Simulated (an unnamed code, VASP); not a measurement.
**ZrSeS: VASP beside the unnamed code**

One calculation is typed for both programs; each brings its own data sets. How far apart do they land? The cell is taken from a series of runs on this material, whose earlier steps may have relaxed, scaled, displaced or heated it; both programs get it as it stands.

Method: plane waves, with VASP 6.6.1 beside it; PBEsol, in the unnamed code.

**1. The structure**

The cell holds 3 atoms: 1 Zr, 1 S and 1 Se. Its edges and angles: a = 3.575 Å, b = 3.658 Å, c = 30.000 Å, α = 90.0°, β = 90.0°, γ = 119.3°. Vacuum lies along c.

**2. VASP: zone-centre phonons, PBEsol, pair 1**

Second derivatives magnify differences that forces hide, and they need a tight electronic threshold.

Lines of VASP's logs that name or quote its potential files are left out.

The input, INCAR:

```
SYSTEM = ZrSeS
PREC = Accurate
ENCUT = 500
EDIFF = 1E-08
NELM = 120
ISMEAR = 0
SIGMA = 0.02
LREAL = .FALSE.
ALGO = Normal
GGA = PS
NBANDS = 18
LASPH = .TRUE.
LORBIT = 11
LWAVE = .FALSE.
LCHARG = .FALSE.
ISIF = 2
IBRION = 8
GGA_COMPAT = .FALSE.
EFERMI = MIDGAP
NELMDL = -8
KPAR = 2
```

The input, POSCAR:

```
ZrSeS
1.0
    3.5747741265      0.0000000000      0.0000000000
   -1.7873870632      3.1915929962      0.0000000000
    0.0000000000      0.0000000000     30.0000000000
Zr S Se
1 1 1
Direct
    0.0006044017      0.0012088033      0.3348899694
    0.3305152359      0.6610304717      0.3821401885
    0.6688803625      0.3377607249      0.2796365088
```

The input, KPOINTS:

```
Automatic mesh
0
Gamma
12 12 1
0 0 0
```

Potentials, in the order of the species: Zr_sv, S and Se (PBE family, release 64).

On the command line:

```bash
> mpirun -np 2 vasp_std
```

Numbers of over 12 decimals in the logs are rounded to 6 here.

The program printed:

```text
[banner, memory and clock lines left out]
running    2 mpi-ranks, on    1 nodes
 distrk:  each k-point on    1 cores,    2 groups
 distr:  one band on    1 cores,    1 groups

 POSCAR found type information on POSCAR ZrS Se
 POSCAR found :  3 types and       3 ions
|                                                                             |
|               ----> ADVICE to this user running VASP <----                  |
|                                                                             |
|     You enforced a specific xc type in the INCAR file but a different       |
|     [... a line on the potential file left out ...]
|     I HOPE YOU KNOW WHAT YOU ARE DOING!                                     |
|                                                                             |

 LDA part: xc-table for (Slater+PW92), standard interpolation
 POSCAR, INCAR and KPOINTS ok, starting setup
 FFT: planning ... GRIDC
 FFT: planning ... GRID_SOFT
 FFT: planning ... GRID
 WAVECAR not read
 entering main loop
       N       E                     dE             d eps       ncg     rms          rms(c)
DAV:   1     0.162443630612E+03    0.16244E+03   -0.97639E+03  2036   0.931E+02
DAV:   2    -0.296122834675E+01   -0.16540E+03   -0.16142E+03  2138   0.213E+02
DAV:   3    -0.226992539398E+02   -0.19738E+02   -0.19666E+02  2822   0.668E+01
DAV:   4    -0.232859151685E+02   -0.58666E+00   -0.58570E+00  2288   0.107E+01
DAV:   5    -0.233101499439E+02   -0.24235E-01   -0.24226E-01  2492   0.188E+00
DAV:   6    -0.233105434767E+02   -0.39353E-03   -0.39348E-03  2222   0.273E-01
DAV:   7    -0.233105564929E+02   -0.13016E-04   -0.13016E-04  2520   0.403E-02
DAV:   8    -0.233105567217E+02   -0.22886E-06   -0.22884E-06  2272   0.678E-03    0.162E+01
DAV:   9    -0.217220468575E+02    0.15885E+01   -0.54727E+00  1730   0.131E+01    0.720E+00
DAV:  10    -0.216199343488E+02    0.10211E+00   -0.67280E-01  2212   0.438E+00    0.247E+00
DAV:  11    -0.216180726810E+02    0.18617E-02   -0.88181E-02  2096   0.173E+00    0.794E-01
DAV:  12    -0.216155842198E+02    0.24885E-02   -0.93074E-03  2190   0.709E-01    0.327E-01
DAV:  13    -0.216147349235E+02    0.84930E-03   -0.20261E-03  2264   0.292E-01    0.103E-01
DAV:  14    -0.216144324538E+02    0.30247E-03   -0.35718E-04  2200   0.105E-01    0.372E-02
[...]
DAV:  23    -0.216151733617E+02   -0.15679E-04   -0.66310E-07  1860   0.200E-03    0.739E-04
DAV:  24    -0.216151759235E+02   -0.25617E-05   -0.24253E-08  1910   0.495E-04    0.238E-04
DAV:  25    -0.216151808813E+02   -0.49578E-05   -0.18505E-07  1844   0.942E-04    0.124E-04
DAV:  26    -0.216151819801E+02   -0.10988E-05   -0.98770E-09  1820   0.303E-04    0.201E-04
DAV:  27    -0.216151824555E+02   -0.47541E-06   -0.22252E-09  1758   0.165E-04    0.693E-05
DAV:  28    -0.216151825733E+02   -0.11787E-06    0.54503E-10  1452   0.662E-05    0.326E-05
DAV:  29    -0.216151826363E+02   -0.62980E-07    0.56263E-10  1470   0.557E-05    0.167E-05
DAV:  30    -0.216151826431E+02   -0.67462E-08    0.86554E-10  1288   0.175E-05
   1 F= -.21615183E+02 E0= -.21615183E+02  d E =-.704271E-17
 Linear response reoptimize wavefunctions to high precision
DAV:   1    -0.216151826490E+02   -0.59486E-08    0.85045E-10  1340   0.193E-05
DAV:   2    -0.216151826490E+02    0.25466E-10    0.88778E-10  1136   0.431E-06
 Linear response DOF=           9
 Linear response progress:
  Degree of freedom:   1/  9
       N       E                     dE             d eps       ncg     rms          rms(c)
RMM:   1    -0.712768399107E+00   -0.71277E+00    0.30290E+00  2925   0.148E+01
RMM:   2    -0.658622320172E+00    0.54146E-01   -0.21796E-01  4260   0.287E+00    0.234E-01
RMM:   3    -0.660933825632E+00   -0.23115E-02   -0.39977E-02  5156   0.895E-01    0.960E-02
RMM:   4    -0.663497121104E+00   -0.25633E-02   -0.97501E-03  6502   0.324E-01    0.547E-02
RMM:   5    -0.663823543271E+00   -0.32642E-03   -0.50618E-04  6666   0.101E-01    0.222E-02
RMM:   6    -0.663777606218E+00    0.45937E-04   -0.12991E-04  6751   0.523E-02    0.459E-03
RMM:   7    -0.663754679102E+00    0.22927E-04   -0.65316E-05  7029   0.281E-02    0.165E-03
[...]
RMM:   8    -0.103085027997E+00   -0.36535E-05   -0.79138E-06  6849   0.390E-03    0.323E-04
RMM:   9    -0.103083449838E+00    0.15782E-05   -0.19172E-05  6833   0.185E-03    0.295E-04
RMM:  10    -0.103084436556E+00   -0.98672E-06   -0.79131E-06  6973   0.978E-04    0.135E-04
RMM:  11    -0.103084054986E+00    0.38157E-06   -0.41858E-06  7086   0.520E-04    0.722E-05
RMM:  12    -0.103084006074E+00    0.48911E-07   -0.34010E-06  7053   0.281E-04    0.295E-05
RMM:  13    -0.103084033017E+00   -0.26942E-07   -0.16147E-06  7221   0.156E-04    0.142E-05
RMM:  14    -0.103084052913E+00   -0.19896E-07   -0.98540E-07  7151   0.882E-05    0.884E-06
RMM:  15    -0.103084092684E+00   -0.39772E-07   -0.45204E-07  7034   0.556E-05    0.140E-06
RMM:  16    -0.103084092110E+00    0.57403E-09   -0.23379E-07  7056   0.373E-05    0.101E-06
RMM:  17    -0.103084094116E+00   -0.20051E-08   -0.16362E-07  6864   0.283E-05    0.760E-07
RMM:  18    -0.103084098844E+00   -0.47280E-08   -0.75801E-08  6722   0.237E-05    0.756E-07
 first order change of Fermi-energy  -0.44477E-03
 force on displaced ion       2 direction 1 :  -4.973   0.011  -0.001
 Linear response progress:
[...]
RMM:   2    -0.142665634054E+00    0.13186E-01   -0.12783E-02  3097   0.536E-01    0.250E-01
RMM:   3    -0.142734530743E+00   -0.68897E-04   -0.12194E-03  2917   0.184E-01    0.153E-01
RMM:   4    -0.142857933460E+00   -0.12340E-03   -0.27144E-04  3327   0.781E-02    0.598E-02
RMM:   5    -0.142922757642E+00   -0.64824E-04   -0.74130E-05  3535   0.382E-02    0.134E-02
RMM:   6    -0.142868304377E+00    0.54453E-04   -0.20720E-05  3672   0.180E-02    0.546E-03
RMM:   7    -0.142860703578E+00    0.76008E-05   -0.50936E-06  3809   0.883E-03    0.242E-03
RMM:   8    -0.142864461790E+00   -0.37582E-05   -0.98541E-06  3820   0.447E-03    0.106E-03
RMM:   9    -0.142863989891E+00    0.47190E-06   -0.38582E-06  3863   0.229E-03    0.459E-04
RMM:  10    -0.142862165026E+00    0.18249E-05   -0.13723E-06  3742   0.140E-03    0.230E-04
RMM:  11    -0.142860419352E+00    0.17457E-05    0.16619E-07  3786   0.815E-04    0.198E-04
RMM:  12    -0.142858719961E+00    0.16994E-05   -0.23749E-06  3489   0.695E-04    0.140E-04
RMM:  13    -0.142858252150E+00    0.46781E-06   -0.60045E-07  3646   0.462E-04    0.364E-05
RMM:  14    -0.142858013697E+00    0.23845E-06    0.11811E-07  3849   0.244E-04    0.247E-05
RMM:  15    -0.142858120321E+00   -0.10662E-06   -0.31818E-07  3781   0.158E-04    0.153E-05
RMM:  16    -0.142858042333E+00    0.77988E-07    0.50951E-07  3767   0.111E-04    0.122E-05
RMM:  17    -0.142858013737E+00    0.28596E-07   -0.14981E-07  3844   0.746E-05    0.528E-06
RMM:  18    -0.142858024138E+00   -0.10401E-07    0.95187E-08  3679   0.555E-05    0.280E-06
RMM:  19    -0.142858009125E+00    0.15013E-07    0.13691E-08  3809   0.405E-05    0.145E-06
RMM:  20    -0.142858006878E+00    0.22471E-08    0.30448E-08  3524   0.354E-05    0.849E-07
 first order change of Fermi-energy  -0.11204E+01
 force on displaced ion       2 direction 3 :   0.000   0.253  -9.599
 Linear response progress:
  Degree of freedom:   7/  9
       N       E                     dE             d eps       ncg     rms          rms(c)
RMM:   1    -0.833873293423E-01   -0.83387E-01   -0.23088E-02  6744   0.124E+00
RMM:   2    -0.774092383374E-01    0.59781E-02   -0.81163E-03  5253   0.376E-01    0.929E-02
RMM:   3    -0.777790662693E-01   -0.36983E-03   -0.13236E-03  5822   0.134E-01    0.543E-02
RMM:   4    -0.782209495423E-01   -0.44188E-03   -0.32312E-04  5621   0.808E-02    0.964E-03
RMM:   5    -0.781972384284E-01    0.23711E-04   -0.10397E-04  6303   0.329E-02    0.595E-03
RMM:   6    -0.782027084087E-01   -0.54700E-05   -0.19658E-05  6628   0.147E-02    0.323E-03
RMM:   7    -0.782121103517E-01   -0.94019E-05   -0.63107E-06  6807   0.649E-03    0.198E-03
RMM:   8    -0.782164309524E-01   -0.43206E-05   -0.10370E-05  6674   0.355E-03    0.439E-04
RMM:   9    -0.782181994161E-01   -0.17685E-05    0.45634E-06  6956   0.177E-03    0.263E-04
RMM:  10    -0.782184669597E-01   -0.26754E-06   -0.22558E-06  7081   0.906E-04    0.642E-05
RMM:  11    -0.782185820978E-01   -0.11514E-06    0.14314E-06  7097   0.465E-04    0.643E-05
RMM:  12    -0.782186424640E-01   -0.60366E-07   -0.99245E-07  6892   0.264E-04    0.489E-05
RMM:  13    -0.782185159117E-01    0.12655E-06    0.37131E-07  6852   0.158E-04    0.190E-05
RMM:  14    -0.782185524979E-01   -0.36586E-07   -0.34889E-07  7126   0.957E-05    0.122E-05
RMM:  15    -0.782185644427E-01   -0.11945E-07    0.95249E-08  7254   0.564E-05    0.100E-05
RMM:  16    -0.782185923116E-01   -0.27869E-07   -0.10254E-07  6784   0.381E-05    0.592E-06
RMM:  17    -0.782186012462E-01   -0.89347E-08    0.36071E-08  6951   0.274E-05    0.212E-06
 first order change of Fermi-energy  -0.37752E-03
 force on displaced ion       3 direction 1 :  -3.299  -0.007   0.001
 Linear response progress:
  Degree of freedom:   8/  9
       N       E                     dE             d eps       ncg     rms          rms(c)
RMM:   1    -0.844392540194E-01   -0.84439E-01   -0.23512E-02  3957   0.124E+00
RMM:   2    -0.781792342030E-01    0.62600E-02   -0.79724E-03  3075   0.376E-01    0.930E-02
RMM:   3    -0.785403707063E-01   -0.36114E-03   -0.12478E-03  3360   0.135E-01    0.542E-02
RMM:   4    -0.789773241661E-01   -0.43695E-03   -0.31834E-04  3236   0.807E-02    0.102E-02
RMM:   5    -0.789688586380E-01    0.84655E-05   -0.10544E-04  3725   0.329E-02    0.661E-03
RMM:   6    -0.789680302004E-01    0.82844E-06   -0.20280E-05  3824   0.145E-02    0.304E-03
RMM:   7    -0.789767757072E-01   -0.87455E-05   -0.99534E-06  3907   0.657E-03    0.165E-03
RMM:   8    -0.789797388216E-01   -0.29631E-05   -0.70626E-06  3927   0.347E-03    0.596E-04
RMM:   9    -0.789813589122E-01   -0.16201E-05    0.37019E-06  4080   0.182E-03    0.212E-04
RMM:  10    -0.789817445470E-01   -0.38563E-06   -0.10782E-06  4059   0.936E-04    0.820E-05
RMM:  11    -0.789816640281E-01    0.80519E-07    0.12911E-06  4143   0.482E-04    0.439E-05
RMM:  12    -0.789818619766E-01   -0.19795E-06   -0.65823E-07  4019   0.270E-04    0.407E-05
RMM:  13    -0.789817504962E-01    0.11148E-06    0.36068E-07  4126   0.150E-04    0.989E-06
RMM:  14    -0.789817389408E-01    0.11555E-07   -0.28529E-07  4200   0.849E-05    0.125E-05
RMM:  15    -0.789817787436E-01   -0.39803E-07    0.11399E-07  3929   0.516E-05    0.540E-06
RMM:  16    -0.789817885448E-01   -0.98012E-08   -0.47110E-08  4073   0.330E-05    0.297E-06
 first order change of Fermi-energy  -0.29124E-01
 force on displaced ion       3 direction 2 :  -0.000  -3.328   0.364
 Linear response progress:
  Degree of freedom:   9/  9
       N       E                     dE             d eps       ncg     rms          rms(c)
RMM:   1    -0.127970179002E+00   -0.12797E+00   -0.18863E-02  3971   0.128E+00
RMM:   2    -0.119976229648E+00    0.79939E-02   -0.70535E-03  3081   0.385E-01    0.178E-01
RMM:   3    -0.120053737231E+00   -0.77508E-04   -0.79516E-04  3231   0.135E-01    0.119E-01
RMM:   4    -0.120206701456E+00   -0.15296E-03   -0.38063E-04  3414   0.761E-02    0.278E-02
RMM:   5    -0.120238524187E+00   -0.31823E-04   -0.98953E-05  3658   0.393E-02    0.917E-03
RMM:   6    -0.120213333931E+00    0.25190E-04   -0.30183E-05  3841   0.190E-02    0.485E-03
RMM:   7    -0.120207702879E+00    0.56311E-05   -0.58228E-06  3742   0.104E-02    0.102E-03
RMM:   8    -0.120212634605E+00   -0.49317E-05   -0.36608E-06  3864   0.497E-03    0.101E-03
RMM:   9    -0.120212636731E+00   -0.21260E-08   -0.41783E-08  3935   0.263E-03    0.522E-04
 first order change of Fermi-energy  -0.60966E+00
 force on displaced ion       3 direction 3 :   0.000   0.348  -9.792
 Linear response finished
```

Parts of OUTCAR (step 2):

```text
ion  position               nearest neighbor table
   1  0.001  0.001  0.335-   2 2.53   2 2.53   2 2.54   3 2.66   3 2.66   3 2.69
   2  0.331  0.661  0.382-   1 2.53   1 2.53   1 2.54
   3  0.669  0.338  0.280-   1 2.66   1 2.66   1 2.69

  LATTYP: Found a base centered orthorhombic cell.
 ALAT       =     3.5747741265
 B/A-ratio  =     1.7856193892
 C/A-ratio  =     8.3921386187

 Subroutine GETGRP returns: Found  2 space group operations
 (whereof  2 operations were pure point group operations)

The static configuration has the point symmetry C_1h.

 Found     43 irreducible k-points:

   k-points           NKPTS =     43   k-points in BZ     NKDIM =     43   number of bands    NBANDS=     18

   dimension x,y,z NGX =    28 NGY =   28 NGZ =  224
   dimension x,y,z NGXF=    56 NGYF=   56 NGZF=  448

   ENCUT  =  500.0 eV  36.75 Ry    6.06 a.u.   6.52  6.67 54.70*2*pi/ulx,y,z

   NELECT =      24.0000    total number of electrons

 k-points in reciprocal lattice and weights: Automatic mesh
   0.00000000  0.00000000  0.00000000       0.007
   0.08333333  0.00000000  0.00000000       0.028
   0.16666667  0.00000000  0.00000000       0.028
   0.25000000 -0.00000000  0.00000000       0.028
   0.33333333 -0.00000000  0.00000000       0.028
   0.41666667  0.00000000  0.00000000       0.028
   0.50000000 -0.00000000  0.00000000       0.014
   0.00000000  0.08333333  0.00000000       0.014
   0.08333333  0.08333333  0.00000000       0.028
[...]
0.16666667  0.41666667  0.00000000       0.014
   0.00000000  0.50000000  0.00000000       0.007

 average (electrostatic) potential at core
       1 -87.3403       2 -94.5510       3 -60.7945

  Total        1.7286101      0.3713574      0.0526892      0.0000000     -0.0028537     -0.0000000
  in kB        8.0915230      1.7383024      0.2466352      0.0000000     -0.0133581     -0.0000000
  external PRESSURE =       3.3588202 kB  Pullay stress =       0.0000000 kB

  energy-cutoff  :      500.00
  volume of cell :      342.28
      direct lattice vectors                 reciprocal lattice vectors
     3.574774126  0.000000000  0.000000000     0.279737954  0.156661580  0.000000000
    -1.787387063  3.191592996  0.000000000     0.000000000  0.313323159  0.000000000
     0.000000000  0.000000000 30.000000000     0.000000000  0.000000000  0.033333333

 POSITION                                       TOTAL-FORCE (eV/Angst)
 -----------------------------------------------------------------------------------
      0.00000      0.00386     10.04670        -0.000000     -0.000707      0.008482
      0.00000      2.10974     11.46421        -0.000000     -0.000634      0.018763
      1.78739      1.07799      8.38910         0.000000      0.001341     -0.027245
 -----------------------------------------------------------------------------------
    total drift:                               -0.000001      0.000062      0.000142

 Eigenvectors and eigenvalues of the dynamical matrix
 ----------------------------------------------------

   1 f  =    9.895638 THz    62.176124 2PiTHz  330.082937 cm-1    40.925050 meV
             X         Y         Z           dx          dy          dz
      0.000000  0.003858 10.046699     0.000000    0.030212   -0.577156
      0.000000  2.109740 11.464206    -0.000000   -0.042275    0.808138
      1.787387  1.077995  8.389095     0.000000   -0.005269    0.105248

   2 f  =    6.996795 THz    43.962158 2PiTHz  233.387949 cm-1    28.936405 meV
             X         Y         Z           dx          dy          dz
      0.000000  0.003858 10.046699     0.000000   -0.014103    0.463398
      0.000000  2.109740 11.464206    -0.000000   -0.058849    0.429169
      1.787387  1.077995  8.389095     0.000000    0.052927   -0.771112

   3 f  =    6.767454 THz    42.521165 2PiTHz  225.737955 cm-1    27.987927 meV
             X         Y         Z           dx          dy          dz
      0.000000  0.003858 10.046699     0.000000    0.274048   -0.004130
      0.000000  2.109740 11.464206    -0.000000   -0.913610   -0.065076
      1.787387  1.077995  8.389095     0.000000    0.289579    0.045887

   4 f  =    6.720941 THz    42.228921 2PiTHz  224.186476 cm-1    27.795568 meV
             X         Y         Z           dx          dy          dz
      0.000000  0.003858 10.046699    -0.249720    0.000000    0.000000
      0.000000  2.109740 11.464206     0.915588   -0.000000   -0.000000
      1.787387  1.077995  8.389095    -0.315182    0.000000    0.000000

   5 f  =    3.495994 THz    21.965979 2PiTHz  116.613810 cm-1    14.458263 meV
             X         Y         Z           dx          dy          dz
      0.000000  0.003858 10.046699    -0.000000   -0.692545   -0.036298
      0.000000  2.109740 11.464206     0.000000    0.022244    0.000750
      1.787387  1.077995  8.389095     0.000000    0.719064    0.038926

   6 f  =    3.353554 THz    21.070999 2PiTHz  111.862508 cm-1    13.869177 meV
             X         Y         Z           dx          dy          dz
      0.000000  0.003858 10.046699    -0.698481    0.000000    0.000000
      0.000000  2.109740 11.464206     0.055111   -0.000000   -0.000000
      1.787387  1.077995  8.389095     0.713503   -0.000000   -0.000000

   7 f/i=    0.002194 THz     0.013785 2PiTHz    0.073182 cm-1     0.009073 meV
             X         Y         Z           dx          dy          dz
      0.000000  0.003858 10.046699     0.000000    0.020639    0.671107
      0.000000  2.109740 11.464206     0.000000    0.012260    0.397919
      1.787387  1.077995  8.389095     0.000000    0.019140    0.624766

   8 f/i=    0.004523 THz     0.028419 2PiTHz    0.150870 cm-1     0.018706 meV
             X         Y         Z           dx          dy          dz
      0.000000  0.003858 10.046699     0.670645   -0.000000   -0.000000
      0.000000  2.109740 11.464206     0.398324   -0.000000   -0.000000
      1.787387  1.077995  8.389095     0.625758   -0.000000   -0.000000

   9 f/i=    0.025776 THz     0.161956 2PiTHz    0.859798 cm-1     0.106601 meV
             X         Y         Z           dx          dy          dz
      0.000000  0.003858 10.046699    -0.000000   -0.666139    0.020844
      0.000000  2.109740 11.464206    -0.000000   -0.399275    0.012344
      1.787387  1.077995  8.389095    -0.000000   -0.629202    0.018864

 ELASTIC MODULI CONTR FROM IONIC RELAXATION (kBar)
 Direction    XX          YY          ZZ          XY          YZ          ZX
 --------------------------------------------------------------------------------
 XX         -97.3664    -57.0556   -137.8547     -0.0000     59.1286      0.0000
 YY         -57.0556    -90.9068   -135.4979     -0.0000    -45.9337     -0.0000
 ZZ        -137.8547   -135.4979   -251.5422     -0.0000      6.1813      0.0000
 XY          -0.0000     -0.0000     -0.0000    -28.1464     -0.0000     60.2275
 YZ          59.1286    -45.9337      6.1813     -0.0000   -155.9194     -0.0000
 ZX           0.0000     -0.0000      0.0000     60.2275     -0.0000   -134.5710
 --------------------------------------------------------------------------------
```

Energies printed during the response cycles are not total energies of the cell.

(Part 1 of 2 ends here.)

[Lines on the potential files, build, host, timing and source positions are cut from VASP's logs without a mark.]

[Logs are printed without paths, hosts, clocks, repeated set-up lines and the standing remarks that a program may print on its own settings, such as how far it seeks lower states.]

[Hosts, paths, dates, database ids (printed as entryN), source tags and the programs' standing remarks are cut or masked in the printed files.]

[VASP runs that did not converge can be left out without a line of their own.]
